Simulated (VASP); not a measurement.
# ZrAs (P6mm) in VASP: further runs

The runs below take ZrAs through relaxation of cell and atoms, with PBEsol+D3(BJ), PBEsol+D4, RPBE+D3(BJ).

All numbers are computed with VASP 6.6.1; they aren't measurements. Logs are shortened: lines on timing, memory, paths and dates and some standing lists are left out, and cuts for length are marked.

### Step 1. The cell of the first run

The structure is hexagonal, space group P6mm (No. 183). The conventional cell has a = 2.949 Å, b = 2.949 Å, c = 5.810 Å, α = 90.00°, β = 90.00°, γ = 120.00°. Within 3.1 Å of Zr (site symmetry 6mm) lie 1 As at 2.34 Å and 6 Zr at 2.95 Å. As (site symmetry 6mm) has 1 Zr at 2.34 Å and 6 As at 2.95 Å within 3.1 Å.

### Step 2. Relaxation of cell and atoms, PBEsol+D3(BJ)

The input, INCAR:

```
ALGO = Normal
EDIFF = 1E-7
EDIFFG = -0.01
ENCUT = 500
GGA = PS
GGA_COMPAT = False
IBRION = 2
ISIF = 3
ISMEAR = -1
IVDW = 12
LASPH = True
LCHARG = False
LREAL = False
LWAVE = False
NELM = 120
NELMIN = 4
NSW = 60
PREC = Accurate
SIGMA = 0.05
```

The input, KPOINTS:

```
k-points
0
Gamma
  10 10 5
```

The input, POSCAR:

```
ZrAs
1.0
    2.9485508000      0.0000000000      0.0000000000
   -1.4742754000      2.5535199000      0.0000000000
    0.0000000000      0.0000000000      5.8100822700
Zr As
1 1
Direct
    0.0000000000      0.0000000000      0.3886288900
    0.0000000000      0.0000000000      0.9860846100
```

Potentials or basis: VASP PAW PBE potentials, release 64 (Zr_sv, As).

On the command line:

```console
> cat potpaw_PBE.64/Zr_sv/POTCAR potpaw_PBE.64/As/POTCAR > POTCAR
> mpirun -np 1 vasp_std > vasp.out
```

OUTCAR:

```text
EDIFF = 1E-7
   EDIFFG = -0.01
   ENCUT = 500
   GGA = PS
   IBRION = 2
   ISIF = 3
   ISMEAR = -1
   IVDW = 12
   LASPH = True
   LREAL = False
   NELM = 120
   NELMIN = 4
   NSW = 60
   PREC = Accurate
 IVDW          = 12

 ion  position               nearest neighbor table
   1  0.000  0.000  0.389-   2 2.34
   2  0.000  0.000  0.986-   1 2.34

  LATTYP: Found a hexagonal cell.
 ALAT       =     2.9485508000
 C/A-ratio  =     1.9704874239

  Lattice vectors:

 A1 = (   2.9485508000,   0.0000000000,   0.0000000000)
 A2 = (  -1.4742754000,   2.5535199000,   0.0000000000)
 A3 = (   0.0000000000,   0.0000000000,   5.8100822700)

Analysis of symmetry for initial positions (statically):
=====================================================================
 Subroutine PRICEL returns:
 Original cell was already a primitive cell.

 Routine SETGRP: Setting up the symmetry group for a
 hexagonal supercell.

 Subroutine GETGRP returns: Found 12 space group operations
 (whereof 12 operations were pure point group operations)
 out of a pool of 24 trial point group operations.

The static configuration has the point symmetry C_6v.

Analysis of symmetry for dynamics (positions and initial velocities):
=====================================================================
 Subroutine PRICEL returns:
 Original cell was already a primitive cell.

 Routine SETGRP: Setting up the symmetry group for a
 hexagonal supercell.

 Subroutine GETGRP returns: Found 12 space group operations
 (whereof 12 operations were pure point group operations)
 out of a pool of 24 trial point group operations.

The dynamic configuration has the point symmetry C_6v.

 Subroutine INISYM returns: Found 12 space group operations
 (whereof 12 operations are pure point group operations),
 and found     1 'primitive' translations

----------------------------------------------------------------------------------------

                                     Primitive cell

  volume of cell :      43.7452

  direct lattice vectors                    reciprocal lattice vectors
     2.948550800  0.000000000  0.000000000     0.339149660  0.195808147  0.000000000
    -1.474275400  2.553519900  0.000000000     0.000000000  0.391616294  0.000000000
     0.000000000  0.000000000  5.810082270     0.000000000  0.000000000  0.172114602

  length of vectors
     2.948550800  2.948550802  5.810082270     0.391616294  0.391616294  0.172114602

  position of ions in fractional coordinates (direct lattice)
     0.000000000  0.000000000  0.388628890
     0.000000000  0.000000000  0.986084610

[... 85 lines left out ...]
   TEBEG  =    0.0;   TEEND  =   0.0 temperature during run
   PSTRESS=    0.0 pullay stress
   NELECT =      17.0000    total number of electrons
   NUPDOWN=      -1.0000    fix difference up-down
   EMIN   =  10.00;   EMAX   =-10.00  energy-range for DOS
   EFERMI =   0.00;   METHOD = LEGACY
   ISMEAR =    -1;   SIGMA  =   0.05  broadening in eV -4-tet -1-fermi 0-gaus
   EFERMI_NEDOS =   21; number of points for ismear=-14 and -15
   IALGO  =     38    algorithm
   IMIX   =      4    mixing-type and parameters
     AMIX     =   0.40;   BMIX     =  1.00
     AMIX_MAG =   1.60;   BMIX_MAG =  1.00
  volume/ion in A,a.u.               =      21.87       147.60
  Fermi-wavevector in a.u.,A,eV,Ry     =   1.194669  2.257598 19.418712  1.427235
  Thomas-Fermi vector in A             =   2.330654
   LORBIT       =      0    0 simple, 1 ext, 2 COOP (PROOUT), +10 PAW based schemes
   GGA     = PS    functional components
   LHFCALC =     F    Hartree Fock is set to
   AEXX    =    0.0000 exact exchange contribution
   IVDW    =    12    specifies the selected vdW correction
   LEPSILON=     F    determine dielectric tensor
   LRPA    =     F    only Hartree local field effects (RPA)
 conjugate gradient relaxation of ions
 non-spin polarized calculation
  energy-cutoff  :      500.00
  volume of cell :       43.75
 maximum number of plane-waves:      1149
 NGX is ok and might be reduce to    24
   NGX = 11   NGY = 11   NGZ = 21

--------------------------------------- Ionic step        1  -------------------------------------------

 number of electron      17.0000000 magnetization

 Free energy of the ion-electron system (eV)
  ---------------------------------------------------
  ext. energy  EPLUGINS =         0.00000000
  ---------------------------------------------------
  free energy    TOTEN  =       -12.68057077 eV

  energy without entropy =      -12.65452762  energy(sigma->0) =      -12.66754919

------------------------ aborting loop because EDIFF is reached ----------------------------------------

 Edisp (eV)   -0.96182

 E8    (eV) :    -0.6706
[... 105 lines left out ...]
  FREE ENERGIE OF THE ION-ELECTRON SYSTEM (eV)
  ---------------------------------------------------
  free  energy   TOTEN  =       -14.1538649260 eV

  energy  without entropy=      -14.1274794976  energy(sigma->0) =      -14.14067221

[... ionic steps 4 to 12 ...]

--------------------------------------- Ionic step       13  -------------------------------------------

 number of electron      17.0000000 magnetization

------------------------ aborting loop because EDIFF is reached ----------------------------------------
[... 75 lines left out ...]
--------------------------------------- Ionic step       15  -------------------------------------------

 number of electron      17.0000000 magnetization

 Free energy of the ion-electron system (eV)
  ---------------------------------------------------
  ext. energy  EPLUGINS =         0.00000000
  ---------------------------------------------------
  free energy    TOTEN  =       -13.81435886 eV

  energy without entropy =      -13.79693632  energy(sigma->0) =      -13.80564759

 E-fermi :   7.9730     XC(G=0): -11.0814

 val. band max:        7.9550566082   @ k =   0.3000   0.1000   0.2000
 cond. band min:       7.9785718480   @ k =   0.2000   0.2000   0.0000
 fundamental gap:      0.0235152398
 Fermi energy:         7.9729936053

 k-point     1 :       0.0000    0.0000    0.0000
  band No.  band energies     occupation
      1     -40.6610      2.00000
      2     -18.8879      2.00000
      3     -18.0334      2.00000
      4     -18.0334      2.00000
      5      -5.5059      2.00000
      6       4.0797      2.00000
      7       4.3891      2.00000
      8       9.2132      0.00000
      9       9.2132      0.00000
     10       9.9626      0.00000
     11      11.9501      0.00000
     12      11.9501      0.00000
[... 331 lines left out ...]
 k-point    24 :       0.4000    0.1000    0.2000
  band No.  band energies     occupation
      1     -40.4566      2.00000
      2     -19.2881      2.00000
      3     -18.6643      2.00000
      4     -18.4145      2.00000
      5      -2.0164      2.00000
      6       2.7639      2.00000
      7       5.6873      2.00000
      8       6.2208      2.00000
      9       7.0962      2.00000
     10       8.4613      0.00011
     11      10.7991      0.00000
     12      10.9441      0.00000

 [... further k-points ...]

------------------------ aborting loop because EDIFF is reached ----------------------------------------

 Edisp (eV)   -1.02332

 E8    (eV) :    -0.7138
[... 25 lines left out ...]
  FREE ENERGIE OF THE ION-ELECTRON SYSTEM (eV)
  ---------------------------------------------------
  free  energy   TOTEN  =       -14.8376833779 eV

  energy  without entropy=      -14.8202608384  energy(sigma->0) =      -14.82897211

 reached required accuracy - stopping structural energy minimisation
```

CONTCAR:

```text
ZrAs
   1.00000000000000
     3.0001343332202319   -0.0000000000000000   -0.0000000000000000
    -1.5000671666101160    2.5981925503267660    0.0000000000000000
    -0.0000000000000000    0.0000000000000000    5.2920702178537020
  Zr              As
     1     1
Direct
     0.0000000000000000    0.0000000000000000    0.4372833711988157
     0.0000000000000000    0.0000000000000000    0.9374301288011828

  0.00000000E+00  0.00000000E+00  0.00000000E+00
  0.00000000E+00  0.00000000E+00  0.00000000E+00
```

Wall time 94 s (1 thread of Intel Xeon 6975P-C (Granite Rapids), shared host); peak memory 0.19 GiB.

Results:

```
Free energy                           : -14.8377 eV
Relaxed volume                        : 20.63 Å³/atom
Relaxed cell                          : a = 3.000 Å, b = 3.000 Å, c = 5.292 Å, α = 90.00°, β = 90.00°, γ = 120.00°
Space group after relaxing (to 0.1 Å) : P6/mmm (No. 191)
Energy gained by relaxing             : 597.6 meV/atom
Ionic steps                           : 15
Pressure after relaxing               : 0.0 GPa
Largest force after relaxing          : 0.009 eV/Å
Band gap on the k mesh                : zero (an odd number of electrons rules out a gap without spin polarisation)
Dispersion energy per atom            : -0.512 eV
```

Forces in eV/Å, atoms in the order of the input:
```
Zr   0.000  0.000  0.009
As   0.000  0.000 -0.009
```

Step by step:
```
step  energy change (eV)  largest force (eV/Å)  pressure (GPa)  volume (Å³)
   1              0.0000                4.7713            8.74        43.75
   2             -0.0143                0.1473          -11.67        51.49
   3             -0.5115                0.6255           -6.18        46.84
   4             -0.5197                0.8022           -5.43        46.54
   5             -0.5218                0.9971           -4.62        46.26
   6             -0.8148                1.2555           -2.70        43.16
   7             -0.8897                0.9741           18.69        35.89
   8             -1.0069                1.4509            1.41        40.49
   9             -1.0973                0.9022            7.48        38.16
  10             -1.1131                1.0810            6.85        38.89
  11             -1.1434                0.1488            6.70        38.58
  12             -1.1905                0.0317            0.45        40.79
  13             -1.1906                0.0267            0.15        40.91
  14             -1.1943                0.0085            0.05        41.09
  15             -1.1953                0.0094           -0.03        41.25
```

Final structure:
```cif
data_structure
_symmetry_space_group_name_H-M 'P 1'
_symmetry_Int_Tables_number 1
_cell_length_a 3.0001
_cell_length_b 3.0001
_cell_length_c 5.2921
_cell_angle_alpha 90.000
_cell_angle_beta 90.000
_cell_angle_gamma 120.000
_cell_volume 41.25
loop_
_atom_site_label
_atom_site_type_symbol
_atom_site_fract_x
_atom_site_fract_y
_atom_site_fract_z
_atom_site_occupancy
Zr1 Zr 0.00000 0.00000 0.43728 1
As1 As 0.00000 0.00000 0.93743 1
```

Caveat: the PAW data sets were made with another functional, which shifts forces and pressure a little.

[end of part 1 of 2]
